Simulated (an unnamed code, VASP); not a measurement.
**Cross-check of ZrS2 between VASP and the unnamed code**

One calculation is typed for both programs; each brings its own data sets. How far apart do they land? The structure shown is the end of the unnamed-code relaxation below.

Main program and level: unnamed code; plane waves, with VASP 6.6.1 beside it; PBE with D3(BJ).

**1. The starting structure**

The structure is trigonal, space group P-3m1 (No. 164). The conventional cell has a = 3.641 Å, b = 3.641 Å, c = 5.605 Å, α = 90.00°, β = 90.00°, γ = 120.00°. Zr has 6 S at 2.55 Å nearest. Nearest to S lie 3 Zr at 2.55 Å. Farther neighbours and most contacts between anions are not listed.

**2. The unnamed code: relaxation, PBE with D3(BJ)**

The unnamed code runs on its PAW soft_1 files.

This run makes the geometry at which the two programs are then compared.

Contents of input.yaml:

```yaml
crystal:
  lattice:
    - [3.653491575, 0.0, 0.0]
    - [-1.8267457875, 3.1640165165, 0.0]
    - [0.0, 0.0, 5.6052864]
  atoms:
    - { symbol: Zr, position: [0.0, 0.0, 0.0] }
    - { symbol: S, position: [0.6666667, 0.3333333, 0.7446936] }
    - { symbol: S, position: [0.3333333, 0.6666667, 0.2553064] }
kpoints:
  mp_grid: { grid: [9, 9, 5] }
scf:
  occupations: { method: fermi_dirac, width: 0.02 }
hamiltonian:
  xc: pbe
  pseudopotentials: { kind: paw, paw: { folder: soft_1 } }
  dispersion: d3bj
basis:
  ecutwfc: 600
output:
  forces: true
  stress: true
relax:
  f_tol: 0.005
  max_steps: 70
  cell: { stress_tol: 0.02, p_target: 0, fix: [c, alpha, beta, gamma] }
```

Started as:

```console
> dft run input.yaml --threads 4 --pin off --max-ram 10240MiB --backend cpu --events-out ev --progress --plain --runs-dir out
```

Numbers of over 12 decimals in the logs are rounded to 6 here.

Log:

```text
Warning: crystal.symmetry: narrowed to the stabiliser of the fixed cell quantities (relax.cell.fix) — unitary ops 12 → 4. The narrowing is safe, since a smaller group never makes results wrong: the run goes on under it, on as many k-points as the starting group would need, or more. Excluded: 8 operations that would move a fixed cell quantity at a test strain (relax.cell.fix fixes c, alpha, beta, gamma). The cell can leave their symmetry as it relaxes.
Engine: dft, aarch64-unknown-linux-gnu
Pseudopotentials: kind: paw
Pseudopotential: Zr, paw, valence charge 12, recommended cutoff 420 eV (normal), soft_1/Zr.paw
Pseudopotential: S, paw, valence charge 6, recommended cutoff 420 eV (normal), soft_1/S.paw
Functional definition: PBE
  parameter kappa = 0.804
  parameter beta = 0.066725
  exchange = pbe_x(kappa = kappa, mu = beta*pi^2/3)
  correlation = pbe_c(beta = beta)
Crystal: 3 atoms, lattice volume = 64.795 Å³
Basis set: ecut = 600 eV, 2213 PW (Γ), exchange–correlation on 60×60×90 points (8 copies of the dense FFT grid, shifted against one another)
Bands: 16, of which v1, the nominal top of the filled ones, is band 12 counted from 1 (11 counted from 0)
Symmetry: 4 space group operations
k-points: 115 of 405
Non-local potential: Zr, projectors of the file, l = 0: 3, l = 1: 2, l = 2: 2, l = 3: 1
Non-local potential: S, projectors of the file, l = 0: 2, l = 1: 2, l = 2: 1
PAW form: soft (Blöchl's): semilocal exchange-correlation on the pseudo side does not see the compensation charge
PAW one-centre angular grid: Zr, 590 points (default); XC on 64 Gauss nodes
PAW one-centre angular grid: S, 110 points (default); XC on 64 Gauss nodes
Initial density: superposition of atomic densities (chi_scale 0.1, normalization cell, long waves kept (reshape's long-wave potential 0.04 eV rms))
Initial wavefunctions: pseudopotential atomic-orbital guess
Functional: x = pbe(κ = 0.804, μ = 0.219515), c = pbe(β = 0.066725)
SCF iter   1: F=—  HF=-5994.798317 eV  |F-HF|=—  |Δ(HF+E_count)|=         —  Δρ=4.92e-2  dr2=5.09e0  ethr=3.10e-3  ⟨swp⟩=6.4  Hψ=11425  notcnv=0
preconditioner: auto → Resta (q_TF=auto, 2.312 Å⁻¹)  ε∞=7.1  [insulator: Δε(μ)=0.404 eV  Ē_g=7.499 eV  σ=0.020 eV  W_gap=1.00  n_scr=22 (ndim 8)  ℏωp=18.5 eV  f_vac=0.000  D(μ)=0.00/eV (n_scr^D=0)  ε∞_Penn≈7.1]
SCF iter   2: F=—  HF=-5993.918755 eV  |F-HF|=—  |Δ(HF+E_count)|=   8.80e-1  Δρ=2.34e-2  dr2=1.16e0  ethr=3.10e-3  ⟨swp⟩=3.0  Hψ=3874  notcnv=0
SCF iter   3: F=—  HF=-5993.682091 eV  |F-HF|=—  |Δ(HF+E_count)|=   2.37e-1  Δρ=5.27e-3  dr2=2.21e-2  ethr=3.10e-3  ⟨swp⟩=2.9  Hψ=3106  notcnv=0
SCF iter   4: F=—  HF=-5993.685198 eV  |F-HF|=—  |Δ(HF+E_count)|=   3.11e-3  Δρ=1.19e-3  dr2=2.01e-3  ethr=9.22e-5  ⟨swp⟩=2.1  Hψ=3496  notcnv=0
SCF iter   5: F=—  HF=-5993.685786 eV  |F-HF|=—  |Δ(HF+E_count)|=   5.88e-4  Δρ=4.12e-4  dr2=1.53e-4  ethr=8.37e-6  ⟨swp⟩=2.0  Hψ=2939  notcnv=0
SCF iter   6: F=—  HF=-5993.686018 eV  |F-HF|=—  |Δ(HF+E_count)|=   2.31e-4  Δρ=9.45e-5  dr2=7.55e-6  ethr=6.37e-7  ⟨swp⟩=2.0  Hψ=2780  notcnv=0
SCF iter   7: F=—  HF=-5993.686040 eV  |F-HF|=—  |Δ(HF+E_count)|=   2.25e-5  Δρ=2.26e-5  dr2=4.78e-7  ethr=3.14e-8  ⟨swp⟩=2.0  Hψ=2739  notcnv=0
SCF iter   8: F=-5993.686041 eV  HF=-5993.686041 eV  |F-HF|=2.07e-8  |Δ(HF+E_count)|=   7.31e-7  Δρ=4.50e-6  dr2=1.51e-8  ethr=4.17e-10  ⟨swp⟩=6.0  Hψ=7785  notcnv=0
SCF 1 converged in 8 iterations: F = -5993.686041 eV  dr2 = 1.51e-8
  greatest PAW one-centre occupation: 0.997 electrons in one spin orbital (limit 2), on the Zr atom at site 0 (counted from 0), in its partial waves of l = 0
relax step   1: F+E_penalty+E_count = -5993.68604084 eV  Δ(F+E_penalty+E_count) = +0.000e0 eV  max|allowed force component| = 1.958e-1 eV/Å  Δτ_max = 0.0000 Å  P = +0.814 GPa  Ω = 64.795 Å³  fix = [c, alpha, beta, gamma]  reactions: c +2.045 GPa; alpha +0.000, beta -0.000, gamma +0.000 GPa/rad  (8 SCF iters, dr2 threshold 1.00e-7 eV, accepted)
[...]
relax step   2: F+E_penalty+E_count = -5993.67658435 eV  Δ(F+E_penalty+E_count) = +9.456e-3 eV  max|allowed force component| = 3.461e-1 eV/Å  Δτ_max = 0.0614 Å  P = -0.282 GPa  Ω = 63.348 Å³  energy of the carried Pulay correction = +7.378e-6 eV  fix = [c, alpha, beta, gamma]  (6 SCF iters, dr2 threshold 3.00e-7 eV, rejected (line search))
[...]
relax step   3: F+E_penalty+E_count = -5993.69003325 eV  Δ(F+E_penalty+E_count) = -3.992e-3 eV  max|allowed force component| = 4.587e-3 eV/Å  Δτ_max = 0.0211 Å  P = +0.343 GPa  Ω = 64.350 Å³  energy of the carried Pulay correction = +2.253e-6 eV  fix = [c, alpha, beta, gamma]  reactions: c +1.056 GPa; alpha -0.000, beta +0.000, gamma -0.000 GPa/rad  (9 SCF iters, accepted)
[...]
relax step   4: F+E_penalty+E_count = -5993.69003100 eV  Δ(F+E_penalty+E_count) = +2.241e-6 eV  max|allowed force component| = 4.590e-3 eV/Å  Δτ_max = 0.0000 Å  P = +0.343 GPa  Ω = 64.350 Å³  fix = [c, alpha, beta, gamma]  reactions: c +1.056 GPa; alpha -0.000, beta +0.000, gamma -0.000 GPa/rad  stress off target by 1.42e-2 GPa on what of the cell is left free  SCF on the basis re-selected at this cell (its energy is not comparable with the rows above)  (10 SCF iters)
basis re-selected at this cell: Δ(F+E_penalty+E_count) = +2.241e-6 eV, ΔP = -0.000 GPa vs the last step (what re-selecting the basis moved, of the pressure what is left beyond the Pulay correction that the steps carried, after the strain that the cell walked since its last selection, with what the two solves' SCF thresholds leave and, on support functions, any second-order correction that the steps lacked; it is no m [...]
SCF converged after 10 iterations
Free energy (F): -5993.690031 eV
Harris-Foulkes:  -5993.690031 eV  (|F-HF|=9.09e-13)
Internal energy: -5993.690031 eV  (E = F + TS)
E sigma→0 (E₀):  -5993.690031 eV
Fermi energy:    8.439169 eV
--- Per-component energies (eV) ---
  E_band       = -146.901473
  E_kinetic    = 528.124308
  E_local      = -1171.533642  (includes V_loc(G=0)·N_el)
  E_nonlocal   = 141.762422
  E_hartree    = 408.757329
  E_xc         = -333.774339
  E_vxc        = -349.773169  (∫ρ·V_xc dr)
  E_paw        = -4180.441359  (= ΣΔE_a)
  E_vpaw       = -112.996050  (= ΣTr[D̂ρ^β])
  E_aug_tail   = -0.000005  (compensation charges beyond the density's cutoff)
  E_ewald      = -1385.472996
  E_disp       = -1.111751  (pairwise vdW)
  E_smearing   = -0.000000  (= −TS)
  E_closure    = 0.000000  (closes the sum)
  Σ components = -5993.690031   (vs F -5993.690031, Δ=0.00e0)
--- Forces (eV/Å), atoms counted from 1 ---
  atom   1  Zr     0.00000000     0.00000000     0.00000000
  atom   2  S      0.00000003    -0.00000002    -0.00458973
  atom   3  S     -0.00000003     0.00000002     0.00458973
  max |Σ_I F_I| component: 0.00e0 eV/Å
--- Stress (GPa, compression-positive) ---
       -0.014162       0.000000      -0.000000
        0.000000      -0.014162       0.000000
       -0.000000       0.000000       1.056492
  P = ⅓ Tr σ = 0.3427 GPa (3.427 kbar)
--- Relaxed structure (3 steps of the walk, 2 accepted, 1 SCFs on fresh bases) ---
  F+E_penalty+E_count = -5993.69003100 eV   max|allowed force component| = 4.590e-3 eV/Å   (the final SCF, on the basis selected at the relaxed cell)
  cell:  # Å, volume = 64.3500 Å³
    - [3.640911, 0, 0]
    - [-1.820456, 3.153122, 0]
    - [0, 0, 5.6052864]
  atoms:
    - { symbol: Zr, position: [0.0, 0.0, 0.0] }
    - { symbol: S, position: [0.666667, 0.333333, 0.740930] }
    - { symbol: S, position: [0.333333, 0.666667, 0.259070] }
```

Together with a second run for the bands (not shown), it took 15 s on 4 threads of Arm Neoverse V1, shared host.

**3. VASP: single point, PBE with D3(BJ), pair 1**

The same cell, functional, mesh and smearing now go to VASP, with its own data sets.

Lines of VASP's logs that name or quote its potential files are left out.

Contents of INCAR:

```
SYSTEM = ZrS2
PREC = Accurate
ENCUT = 500
EDIFF = 1E-06
NELM = 120
ISMEAR = -1
SIGMA = 0.02
LREAL = .FALSE.
ALGO = Normal
GGA = PE
IVDW = 12
NBANDS = 18
LASPH = .TRUE.
LORBIT = 11
LWAVE = .FALSE.
LCHARG = .FALSE.
ISIF = 2
GGA_COMPAT = .FALSE.
EFERMI = MIDGAP
KPAR = 2
```

Contents of POSCAR:

```
ZrS2
1.0
    3.6409111459      0.0000000000      0.0000000000
   -1.8204555729      3.1531215452      0.0000000000
    0.0000000000      0.0000000000      5.6052864000
Zr S
1 2
Direct
    0.0000000000      0.0000000000      0.0000000000
    0.6666666659      0.3333333341      0.7409297145
    0.3333333341      0.6666666659      0.2590702855
```

Contents of KPOINTS:

```
Automatic mesh
0
Gamma
9 9 5
0 0 0
```

PAW data sets: Zr_sv and S (PBE family, release 64).

Started as:

```console
> mpirun -np 2 vasp_std
```

Log:

```text
[banner, memory and clock lines left out]
running    2 mpi-ranks, on    1 nodes
 distrk:  each k-point on    1 cores,    2 groups
 distr:  one band on    1 cores,    1 groups

 POSCAR found type information on POSCAR ZrS
 POSCAR found :  2 types and       3 ions
 LDA part: xc-table for (Slater+PW92), standard interpolation
 POSCAR, INCAR and KPOINTS ok, starting setup
 FFT: planning ... GRIDC
 FFT: planning ... GRID_SOFT
 FFT: planning ... GRID
 WAVECAR not read
 entering main loop
       N       E                     dE             d eps       ncg     rms          rms(c)
DAV:   1     0.166244244759E+03    0.16624E+03   -0.11879E+04  1816   0.120E+03
DAV:   2    -0.139304061785E+02   -0.18017E+03   -0.17653E+03  2316   0.286E+02
DAV:   3    -0.231564036528E+02   -0.92260E+01   -0.91832E+01  2888   0.598E+01
DAV:   4    -0.233735419858E+02   -0.21714E+00   -0.21697E+00  2598   0.819E+00
DAV:   5    -0.233785579640E+02   -0.50160E-02   -0.50150E-02  2728   0.105E+00    0.165E+01
DAV:   6    -0.213910862883E+02    0.19875E+01   -0.65696E+00  2034   0.145E+01    0.801E+00
DAV:   7    -0.213345446521E+02    0.56542E-01   -0.58019E-01  2666   0.429E+00    0.397E+00
DAV:   8    -0.213406153608E+02   -0.60707E-02   -0.86335E-02  2274   0.184E+00    0.766E-01
DAV:   9    -0.213405612083E+02    0.54152E-04   -0.11711E-02  2104   0.700E-01    0.515E-01
DAV:  10    -0.213408662414E+02   -0.30503E-03   -0.21425E-03  2260   0.338E-01    0.272E-01
DAV:  11    -0.213407928206E+02    0.73421E-04   -0.23655E-04  2320   0.108E-01    0.555E-02
DAV:  12    -0.213408173318E+02   -0.24511E-04   -0.76195E-05  2174   0.557E-02    0.361E-02
DAV:  13    -0.213408145021E+02    0.28298E-05   -0.69576E-06  2150   0.140E-02    0.136E-02
DAV:  14    -0.213408145123E+02   -0.10230E-07   -0.62154E-07  1294   0.466E-03
   1 F= -.22452280E+02 E0= -.22452280E+02  d E =-.238027E-08
```

From OUTCAR (step 3):

```text
ion  position               nearest neighbor table
   1  0.000  0.000  0.000-   3 2.55   2 2.55   2 2.55   3 2.55   2 2.55   3 2.55
   2  0.667  0.333  0.741-   1 2.55   1 2.55   1 2.55
   3  0.333  0.667  0.259-   1 2.55   1 2.55   1 2.55

  LATTYP: Found a hexagonal cell.
 ALAT       =     3.6409111459
 C/A-ratio  =     1.5395284794

 Subroutine GETGRP returns: Found 12 space group operations
 (whereof 12 operations were pure point group operations)

The static configuration has the point symmetry D_3d.

 Found     50 irreducible k-points:

   k-points           NKPTS =     50   k-points in BZ     NKDIM =     50   number of bands    NBANDS=     18

   dimension x,y,z NGX =    28 NGY =   28 NGZ =   42
   dimension x,y,z NGXF=    56 NGYF=   56 NGZF=   84

   ENCUT  =  500.0 eV  36.75 Ry    6.06 a.u.   6.64  6.64 10.22*2*pi/ulx,y,z

   NELECT =      24.0000    total number of electrons

 k-points in reciprocal lattice and weights: Automatic mesh
   0.00000000  0.00000000  0.00000000       0.002
   0.11111111  0.00000000  0.00000000       0.015
   0.22222222  0.00000000  0.00000000       0.015
   0.33333333  0.00000000  0.00000000       0.015
   0.44444444  0.00000000  0.00000000       0.015
   0.11111111  0.11111111  0.00000000       0.015
   0.22222222  0.11111111  0.00000000       0.030
   0.33333333  0.11111111  0.00000000       0.030
   0.44444444  0.11111111  0.00000000       0.015
[...]
-0.22222222 -0.44444444  0.40000000       0.030
   0.33333333  0.33333333  0.40000000       0.010

 average (electrostatic) potential at core
       1 -78.5863       2 -85.2242       3 -85.2242

 E-fermi :   5.8801

 k-point     1 :       0.0000    0.0000    0.0000
  band No.  band energies     occupation
    ...
      8       2.4563      2.00000
      9       2.4563      2.00000
     10       5.2292      2.00000
     11       5.2292      2.00000
     12       5.5970      2.00000
     13       6.8879      0.00000
     14       6.8879      0.00000
     15       7.6325      0.00000
     16      10.0735      0.00000
     17      10.0735      0.00000
    ...

 k-point     2 :       0.1111    0.0000    0.0000
  band No.  band energies     occupation
    ...
      8       2.3651      2.00000
      9       2.5348      2.00000
     10       4.4190      2.00000
     11       4.8748      2.00000
     12       5.4966      2.00000
     13       6.9609      0.00000
     14       7.2810      0.00000
     15       7.7667      0.00000
     16       9.8709      0.00000
     17      10.0793      0.00000
    ...

 k-point     3 :       0.2222    0.0000    0.0000
  band No.  band energies     occupation
    ...
      8       2.2393      2.00000
      9       2.7092      2.00000
     10       3.0479      2.00000
     11       4.3455      2.00000
     12       4.9903      2.00000
     13       6.7675      0.00000
     14       7.8717      0.00000
     15       8.1678      0.00000
     16      10.2296      0.00000
     17      10.2850      0.00000
    ...

 Edisp (eV)   -1.11147

  Total      -0.03064    -0.03064     0.42054    -0.00000     0.00000     0.00000
  in kB      -0.76281    -0.76281    10.47048    -0.00000     0.00000     0.00000
  external pressure =        2.98 kB  Pullay stress =        0.00 kB

  energy-cutoff  :      500.00
  volume of cell :       64.35
      direct lattice vectors                 reciprocal lattice vectors
     3.640911146  0.000000000  0.000000000     0.274656524  0.158573018  0.000000000
    -1.820455573  3.153121545  0.000000000     0.000000000  0.317146036  0.000000000
     0.000000000  0.000000000  5.605286400     0.000000000  0.000000000  0.178403016

 POSITION                                       TOTAL-FORCE (eV/Angst)
 -----------------------------------------------------------------------------------
      0.00000      0.00000      0.00000         0.000000      0.000000      0.000000
      1.82046      1.05104      4.15312        -0.000000      0.000000     -0.009935
      0.00000      2.10208      1.45216         0.000000     -0.000000      0.009935
 -----------------------------------------------------------------------------------
    total drift:                               -0.000000     -0.000000     -0.000000

  FREE ENERGIE OF THE ION-ELECTRON SYSTEM (eV)
  ---------------------------------------------------
  free  energy   TOTEN  =       -22.4522803585 eV

  energy  without entropy=      -22.4522803561  energy(sigma->0) =      -22.45228036

 total charge
# of ion       s       p       d       tot
------------------------------------------
    1        2.174   6.025   1.461   9.660
    2        1.347   2.417   0.000   3.763
    3        1.347   2.417   0.000   3.763
--------------------------------------------------
tot          4.867  10.858   1.461  17.187

[... 3 further parts left out ...]
```

The run ends at a pressure of 0.30 GPa, with forces up to 0.0099 eV/Å.

**4. Differences**

Known differences besides the potentials themselves: the cutoff is 600 eV in the unnamed code and 500 eV in VASP; the unnamed code's pressure holds a Pulay correction, VASP's none. Total energies have different zeros and are not compared.

Both answers:

```
              quantity  unnamed  VASP  difference
        pressure (GPa)    0.34   0.30       +0.04
gap on the k mesh (eV)   0.597  0.602      -0.005
```

The largest component of a force difference here is 5 meV/Å. A gap on the mesh is an upper bound, since the band edges may lie between its points.

**5. The unnamed code: relaxation, PBE with D3(BJ)**

This run makes the geometry at which the two programs are then compared. The cell compared in this pair holds 64.89 Å³, against 64.35 Å³ for the pair before.

The structure compared here is the end of the unnamed-code relaxation.

Edit input.yaml of step 2 so:

```diff
@@ -2,5 +2,5 @@
   lattice:
-    - [3.653491575, 0.0, 0.0]
-    - [-1.8267457875, 3.1640165165, 0.0]
-    - [0.0, 0.0, 5.6052864]
+    - [3.6444032875, 0.0, 0.0]
+    - [-1.8222016437, 3.1561458286, 0.0]
+    - [0.0, 0.0, 5.6624832]
   atoms:
```

Started as:

```console
> dft run input.yaml --threads 4 --pin off --max-ram 10240MiB --backend cpu --events-out ev --progress --plain --runs-dir out
```

Log:

```text
[...]
Crystal: 3 atoms, lattice volume = 65.131 Å³
Basis set: ecut = 600 eV, 2189 PW (Γ), exchange–correlation on 60×60×96 points (8 copies of the dense FFT grid, shifted against one another)
Bands: 16, of which v1, the nominal top of the filled ones, is band 12 counted from 1 (11 counted from 0)
Symmetry: 4 space group operations
k-points: 115 of 405
[...]
-0.000000       0.000000       0.486959
  P = ⅓ Tr σ = 0.1610 GPa (1.610 kbar)
--- Relaxed structure (3 steps of the walk, 2 accepted, 1 SCFs on fresh bases) ---
[...]
cell:  # Å, volume = 64.8903 Å³
    - [3.637652, -2.8814084400745123e-11, 0]
    - [-1.818826, 3.150299, 0]
    - [0, 0, 5.6624832]
  atoms:
    - { symbol: Zr, position: [0, 0, 0] }
    - { symbol: S, position: [0.666667, 0.333333, 0.742749] }
    - { symbol: S, position: [0.333333, 0.666667, 0.257251] }
[key lines of the parts left out:]
SCF converged after 10 iterations
Free energy (F): -5993.693112 eV
Fermi energy:    8.279171 eV
```

Together with a second run for the bands (not shown), it took 15 s on 4 threads of Arm Neoverse V1, shared host.

**6. VASP: single point, PBE with D3(BJ), pair 2**

The same cell, functional, mesh and smearing now go to VASP, with its own data sets.

INCAR is that of step 3.

Contents of POSCAR:

```
ZrS2
1.0
    3.6376521848      0.0000000000      0.0000000000
   -1.8188260924      3.1502992022      0.0000000000
    0.0000000000      0.0000000000      5.6624832000
Zr S
1 2
Direct
    0.0000000000      0.0000000000      0.0000000000
    0.6666666651      0.3333333349      0.7427487332
    0.3333333349      0.6666666651      0.2572512668
```

KPOINTS is that of step 3.

Started as:

```console
> mpirun -np 2 vasp_std
```

Log:

```text
[... set-up lines as in an earlier step ...]
 entering main loop
       N       E                     dE             d eps       ncg     rms          rms(c)
DAV:   1     0.166039695249E+03    0.16604E+03   -0.11893E+04  1800   0.120E+03
DAV:   2    -0.138712451633E+02   -0.17991E+03   -0.17674E+03  2312   0.289E+02
DAV:   3    -0.231887781047E+02   -0.93175E+01   -0.92718E+01  3048   0.597E+01
DAV:   4    -0.233889127354E+02   -0.20013E+00   -0.19995E+00  2478   0.774E+00
[...]
DAV:  12    -0.213546271063E+02   -0.24657E-04   -0.80008E-05  2178   0.560E-02    0.381E-02
DAV:  13    -0.213546239822E+02    0.31241E-05   -0.78562E-06  2136   0.147E-02    0.141E-02
DAV:  14    -0.213546240072E+02   -0.24978E-07   -0.69470E-07  1328   0.485E-03
   1 F= -.22455470E+02 E0= -.22455470E+02  d E =-.833621E-09
```

(Part 1 of 2 ends here.)

[Lines on the potential files, build, host, timing and source positions are cut from VASP's logs without a mark.]

[Logs are printed without paths, hosts, clocks, repeated set-up lines and the standing remarks that a program may print on its own settings, such as how far it seeks lower states.]

[Hosts, paths, dates, database ids (printed as entryN), source tags and the programs' standing remarks are cut or masked in the printed files.]

[VASP runs that did not converge can be left out without a line of their own.]
